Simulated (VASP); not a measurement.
The cell holds one BP (zinc blende) (110) slab, with vacuum along c, ions free to move until forces fall under 0.03 eV/Å, no reconstruction beyond this cell, dipole correction on. Ionisation potential and electron affinity count from the cell's own band edges, surface states included.

Consider the following.

```xyz
12
Lattice="4.5211 0.0000 0.0000 0.0000 3.1969 0.0000 0.0000 0.0000 24.5281" Properties=species:S:1:pos:R:3 pbc="T T T"
P      1.1089     0.0000    16.4004
P      1.1852     0.0000    13.0736
P      3.4686     1.5984    14.6680
P      1.2081     0.0000     9.8601
P      3.4458     1.5984    11.4545
P      3.3695     1.5984     8.1277
B      2.0491     1.5984    15.9156
B      0.0494     0.0000    14.6740
B      2.3112     1.5984    13.0539
B      0.0506     0.0000    11.4742
B      2.3100     1.5984     9.8541
B      4.3096     0.0000     8.6125
```

Computed with PBEsol GGA, VASP's PBE PAW potentials (set 64) (plane waves; VASP). Settings: 450 eV cut-off, 5×6×1 Γ-centred mesh, Gaussian smearing of 0.050 eV, potentials P B.

```json
{
  "surface_energy": "2.20 J/m^2",
  "ionisation_potential": "5.56 eV",
  "electron_affinity": "5.16 eV"
}
```

The cell is a thin slab with vacuum, built from BP (zinc blende): (110) face.
